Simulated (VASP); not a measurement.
Here is the system:

```
BiSi62
1.0
   10.93707     0.00000     0.00000
    0.00000    10.93707     0.00000
    0.00000     0.00000    10.93707
Si Bi
62 1
Direct
  0.50000   0.00000   0.00000
  0.62500   0.12500   0.12500
  0.75000   0.25000   0.00000
  0.87500   0.37500   0.12500
  0.75000   0.00000   0.25000
  0.87500   0.12500   0.37500
  0.00000   0.00000   0.00000
  0.12500   0.12500   0.12500
  0.25000   0.25000   0.00000
  0.37500   0.37500   0.12500
  0.50000   0.50000   0.00000
  0.62500   0.62500   0.12500
  0.75000   0.75000   0.00000
  0.87500   0.87500   0.12500
  0.25000   0.00000   0.25000
  0.37500   0.12500   0.37500
  0.50113   0.24730   0.25341
  0.74867   0.50043   0.24592
  0.87500   0.62500   0.37500
  0.50000   0.00000   0.50000
  0.62500   0.12500   0.62500
  0.75057   0.25343   0.49563
  0.87500   0.37500   0.62500
  0.75000   0.00000   0.75000
  0.87500   0.12500   0.87500
  0.00000   0.50000   0.00000
  0.12500   0.62500   0.12500
  0.25000   0.75000   0.00000
  0.37500   0.87500   0.12500
  0.00000   0.25000   0.25000
  0.12500   0.37500   0.37500
  0.25000   0.50000   0.25000
  0.37500   0.62500   0.37500
  0.50000   0.75000   0.25000
  0.62500   0.87500   0.37500
  0.00000   0.00000   0.50000
  0.12500   0.12500   0.62500
  0.25000   0.25000   0.50000
  0.37500   0.37500   0.62500
  0.62500   0.62500   0.62500
  0.75000   0.75000   0.50000
  0.87500   0.87500   0.62500
  0.25000   0.00000   0.75000
  0.37500   0.12500   0.87500
  0.50000   0.25000   0.75000
  0.62500   0.37500   0.87500
  0.75000   0.50000   0.75000
  0.87500   0.62500   0.87500
  0.00000   0.75000   0.25000
  0.12500   0.87500   0.37500
  0.00000   0.50000   0.50000
  0.12500   0.62500   0.62500
  0.25000   0.75000   0.50000
  0.37500   0.87500   0.62500
  0.00000   0.25000   0.75000
  0.12500   0.37500   0.87500
  0.25000   0.50000   0.75000
  0.37500   0.62500   0.87500
  0.50000   0.75000   0.75000
  0.62500   0.87500   0.87500
  0.00000   0.75000   0.75000
  0.12500   0.87500   0.87500
  0.49794   0.49908   0.49649
```
Cell charge +1.

The numbers are results of PBE GGA, VASP's PBE PAW potentials (set 64) (plane waves; VASP), not measurements. Numerical set-up: PREC = Normal, LREAL = Auto, ISYM = 0, NELECT = 252.0, EDIFF = 1E-5, 400 eV cut-off, 1×1×1 Γ-centred mesh, Gaussian smearing of 0.050 eV, potentials Si Bi. Starting moments (MAGMOM): 63*0.0317. The cell's moment is fixed (NUPDOWN = 2): this holds a high-spin (triplet) state, which is probably not the ground state, as the highest filled spin-up level ends above the lowest empty spin-down one. The relaxed geometry and energy gain belong to this state.

The cell is charged, with a uniform compensating background. The supercell is sampled at Γ alone, which is coarse: total energies, pressure and levels can be off, energies of defects by several tenths of an eV.

The ions are relaxed. Give the cell that the relaxation ends in.

```
BiSi62
1.0
   10.93707     0.00000     0.00000
    0.00000    10.93707     0.00000
    0.00000     0.00000    10.93707
Si Bi
62 1
Direct
  0.49901   0.00073   0.00057
  0.62302   0.12861   0.12840
  0.74808   0.25190   0.00234
  0.87136   0.37698   0.12844
  0.74798   0.00259   0.25173
  0.87133   0.12863   0.37674
  0.99924   0.00061   0.00051
  0.12219   0.12654   0.12633
  0.24782   0.24963   0.00029
  0.37232   0.37660   0.12420
  0.49936   0.50066   0.00053
  0.62347   0.62763   0.12430
  0.75041   0.75207   0.00034
  0.87345   0.87777   0.12637
  0.24800   0.00043   0.24926
  0.37237   0.12435   0.37641
  0.49051   0.25016   0.25001
  0.74976   0.50941   0.25013
  0.87569   0.62761   0.37647
  0.49936   0.00062   0.50056
  0.62339   0.12428   0.62758
  0.74979   0.25012   0.50936
  0.87564   0.37656   0.62754
  0.75045   0.00043   0.75196
  0.87353   0.12643   0.87764
  0.99926   0.50092   0.00062
  0.12299   0.62699   0.12440
  0.24962   0.75033   0.99950
  0.37302   0.87698   0.12431
  0.99733   0.25202   0.25176
  0.12391   0.37570   0.37559
  0.24682   0.50079   0.24858
  0.37367   0.62627   0.36635
  0.49920   0.75310   0.24860
  0.62430   0.87604   0.37560
  0.99919   0.00076   0.50065
  0.12297   0.12442   0.62678
  0.24687   0.24870   0.50061
  0.37388   0.36646   0.62607
  0.63354   0.62617   0.62604
  0.75136   0.75316   0.50061
  0.87548   0.87708   0.62688
  0.24959   0.99959   0.75023
  0.37286   0.12454   0.87697
  0.49916   0.24863   0.75308
  0.62426   0.37568   0.87587
  0.75136   0.50075   0.75307
  0.87550   0.62709   0.87698
  0.99952   0.75199   0.24931
  0.12518   0.87484   0.37516
  0.99938   0.50059   0.50055
  0.12517   0.62492   0.62484
  0.25215   0.74776   0.50037
  0.37499   0.87483   0.62475
  0.99958   0.24942   0.75190
  0.12520   0.37560   0.87458
  0.25238   0.50065   0.74759
  0.37513   0.62499   0.87474
  0.49935   0.74774   0.74754
  0.62443   0.87480   0.87466
  0.00040   0.75038   0.75024
  0.12454   0.87549   0.87543
  0.55228   0.44771   0.44761
```
Cell charge +1. The cell ends with 2.00 μB, on the first 30 sites 0.01 0.01 0.01 0.01 0.01 0.01 0.00 0.00 0.01 0.01 0.00 0.01 0.01 0.00 0.01 0.01 0.08 0.08 0.01 0.00 0.01 0.08 0.01 0.01 0.00 0.01 0.01 0.00 0.01 0.01 μB.

How much energy does the relaxation gain?

The energy (σ→0) changes by -32.6 meV/atom, in 21 ionic steps.

The cell is a supercell with a defect, built from Si (diamond): Bi_Si-vac_Si, charge +1.
